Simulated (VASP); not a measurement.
Computed with PBE GGA, VASP's PBE PAW potentials (set 64) (plane waves; VASP 6.6.1).

VASP ran on this input.

POSCAR:
```
TlCl
1
    3.8400000000     0.0000000000     0.0000000000
    0.0000000000     3.8400000000     0.0000000000
    0.0000000000     0.0000000000     3.8400000000
Tl Cl
1 1
Direct
  0.0000000000   0.0000000000   0.0000000000
  0.5000000000   0.5000000000   0.5000000000
```

**INCAR**
```
# general
SYSTEM  = TlCl
PREC    = Accurate
ENCUT   = 400
LREAL   = .False.   # projection in real space or not
LASPH   = .True.
NELECT  = 20.02

# electronic loop
EDIFF   = 1E-6   # SCF stop (eV)
NELM    = 100
ALGO    = Normal
LMAXMIX = 4

# smearing
ISMEAR  = 0   # Gaussian
SIGMA   = 0.05   # width (eV)

# functional
GGA     = PE

# ions
ISIF    = 2

# output
LWAVE   = .False.
LCHARG  = .False.
```

File KPOINTS:
```
Automatic mesh
0
Gamma
6 6 6
0 0 0
```

POTCAR, in this order: Tl_d Cl (PBE.64 set). Program: vasp_std.

The cell is charged, with a uniform compensating background. Unless said otherwise, spin-orbit coupling is left out, though it shifts the bands of the heavy elements here.

Estimate the energy per atom (σ→0), pressure, band gap (on the k-mesh).

- energy per atom (σ→0) = -2.956 eV/atom
- band gap (on the k-mesh) = none at the Fermi level, since the 0.02 extra electrons per cell go into the conduction band (neutral TlCl is an insulator)
- pressure = 1.57 GPa

File OSZICAR:
```
...
DAV:   6    -0.593911660910E+01    0.38454E+00   -0.77586E-01   644   0.514E+00    0.215E+00
DAV:   7    -0.591270056312E+01    0.26416E-01   -0.14685E-01   590   0.202E+00    0.127E+00
DAV:   8    -0.591179124647E+01    0.90932E-03   -0.20858E-02   626   0.113E+00    0.209E-01
DAV:   9    -0.591141773816E+01    0.37351E-03   -0.18194E-03   652   0.253E-01    0.101E-01
DAV:  10    -0.591161522270E+01   -0.19748E-03   -0.55775E-04   584   0.139E-01    0.307E-02
DAV:  11    -0.591160503283E+01    0.10190E-04   -0.38369E-05   638   0.454E-02    0.129E-02
DAV:  12    -0.591160469681E+01    0.33603E-06   -0.59454E-06   584   0.172E-02
   1 F= -.59116047E+01 E0= -.59114394E+01  d E =-.330595E-03
```

The compound is TlCl in the CsCl type structure. The cell was not relaxed at this level. The run is one of a series of settings (NELECT = 20.02 against the base run), some of them coarse on purpose.
